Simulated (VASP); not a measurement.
```
KNbO3
1.0
    2.92943     1.69131     2.40209
   -2.92943     1.69131     2.40209
    0.00000    -3.38261     2.40209
K Nb O
1 1 3
Direct
  0.98673   0.98673   0.98673
  0.49694   0.49694   0.49694
  0.96886   0.47047   0.47047
  0.47047   0.96886   0.47047
  0.47047   0.47047   0.96886
```

Method: PBEsol GGA, VASP's PBE PAW potentials (set 64) (plane waves; VASP). Numerical set-up: 400 eV cut-off, 7×7×7 Γ-centred mesh, Fermi-Dirac smearing of 0.050 eV, potentials K_sv Nb_sv O.

At this cut-off the stress carries a Pulay error, which pulls relaxed volumes low.

Problem. Which forces act on the atoms, in eV/Å?

Solution. 
```json
[
 {"atom": "K1", "Fx": "0.000", "Fy": "0.000", "Fz": "0.022"},
 {"atom": "Nb2", "Fx": "0.000", "Fy": "0.000", "Fz": "1.020"},
 {"atom": "O3", "Fx": "-0.709", "Fy": "-0.409", "Fz": "-0.347"},
 {"atom": "O4", "Fx": "0.709", "Fy": "-0.409", "Fz": "-0.347"},
 {"atom": "O5", "Fx": "0.000", "Fy": "0.819", "Fz": "-0.347"}
]
```

Problem. Give the stress tensor in GPa (positive for a compressed cell).

Solution. 
```
-20.05    0.00    0.00
  0.00  -20.05    0.00
  0.00    0.00  -18.98
```
The pressure is its mean diagonal, -19.69 GPa.

The structure comes from a computed database's KNbO3 entry (R3m); how it stands against other phases isn't given here. The cell was not relaxed at this level.
